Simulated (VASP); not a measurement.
Computed with vdW-DF2, VASP's PBE PAW potentials (set 64) (plane waves; VASP).

Input for VASP

### INCAR
```
SYSTEM = Na2S
PREC = Accurate
ENCUT = 520
EDIFF = 1E-6
NELM = 100
ALGO = Normal
LREAL = .FALSE.
LASPH = .TRUE.
ISMEAR = 0
SIGMA = 0.05
GGA = ML
ZAB_VDW = -1.8867
LUSE_VDW = .TRUE.
AGGAC = 0.0
LWAVE = .FALSE.
LCHARG = .FALSE.
IBRION = 2
ISIF = 3
NSW = 60
EDIFFG = -0.02
```

POSCAR:
```
Na2S
1
    0.0000000000     3.2910542032     3.2910542032
    3.2910542032     0.0000000000     3.2910542032
    3.2910542032     3.2910542032    -0.0000000000
Na S
2 1
Direct
  0.2500000000   0.2500000000   0.2500000000
  0.7500000000   0.7500000000   0.7500000000
  0.0000000000   0.0000000000   0.0000000000
```

KPOINTS:
```
Automatic
0
G
 5 5 5
```

POTCAR, in this order: Na_pv S (PBE.64 set). Program: vasp_std.

The run wrote:

**OSZICAR**
```
       N       E                     dE             d eps       ncg     rms          rms(c)
DAV:   1     0.150030503938E+03    0.15003E+03   -0.10362E+04   280   0.145E+03
DAV:   2     0.568588677726E+01   -0.14434E+03   -0.14108E+03   304   0.358E+02
DAV:   3    -0.557572751013E+01   -0.11262E+02   -0.11225E+02   346   0.987E+01
DAV:   4    -0.576182583385E+01   -0.18610E+00   -0.18598E+00   328   0.141E+01
DAV:   5    -0.576557001410E+01   -0.37442E-02   -0.37441E-02   392   0.201E+00    0.378E+00
DAV:   6    -0.471929690792E+01    0.10463E+01   -0.26165E+00   280   0.755E+00    0.286E+00
DAV:   7    -0.466219898793E+01    0.57098E-01   -0.26204E-01   286   0.280E+00    0.221E+00
DAV:   8    -0.465375029097E+01    0.84487E-02   -0.34764E-02   286   0.197E+00    0.786E-01
DAV:   9    -0.465362202155E+01    0.12827E-03   -0.87470E-04   364   0.239E-01    0.509E-01
DAV:  10    -0.465352439761E+01    0.97624E-04   -0.10155E-03   280   0.339E-01    0.493E-02
DAV:  11    -0.465351950991E+01    0.48877E-05   -0.87458E-05   322   0.703E-02    0.199E-02
DAV:  12    -0.465352189601E+01   -0.23861E-05   -0.67252E-06   286   0.458E-02    0.110E-02
DAV:  13    -0.465352224050E+01   -0.34449E-06   -0.87772E-07   248   0.983E-03
   1 F= -.46535222E+01 E0= -.46535222E+01  d E =-.465352E+01
```

### OUTCAR
```
------------------------ aborting loop because EDIFF is reached ----------------------------------------
  FORCE on cell =-STRESS in cart. coord.  units (eV):
  Direction    XX          YY          ZZ          XY          YZ          ZX
  --------------------------------------------------------------------------------------
  Total        0.0019628      0.0019628      0.0019628      0.0000000      0.0000000      0.0000000
  in kB        0.0441117      0.0441117      0.0441117      0.0000000      0.0000000      0.0000000
  external PRESSURE =       0.0441117 kB  Pullay stress =       0.0000000 kB
  volume of cell :       71.29
      direct lattice vectors                 reciprocal lattice vectors
     0.000000000  3.291054203  3.291054203    -0.151927002  0.151927002  0.151927002
     3.291054203  0.000000000  3.291054203     0.151927002 -0.151927002  0.151927002
     3.291054203  3.291054203  0.000000000     0.151927002  0.151927002 -0.151927002
 POSITION                                       TOTAL-FORCE (eV/Angst)
 -----------------------------------------------------------------------------------
      1.64553      1.64553      1.64553        -0.000000     -0.000000     -0.000000
      4.93658      4.93658      4.93658         0.000000      0.000000      0.000000
      0.00000      0.00000      0.00000        -0.000000      0.000000     -0.000000
 -----------------------------------------------------------------------------------
    total drift:                                0.000000      0.000000      0.000000
  FREE ENERGIE OF THE ION-ELECTRON SYSTEM (eV)
  ---------------------------------------------------
  free  energy   TOTEN  =        -4.6535222405 eV

  energy  without entropy=       -4.6535222405  energy(sigma->0) =       -4.65352224

 reached required accuracy - stopping structural energy minimisation
```
(Selected blocks of OUTCAR.)

The compound is Na2S in the antifluorite structure. It was relaxed first. The start is the result of an earlier pass.
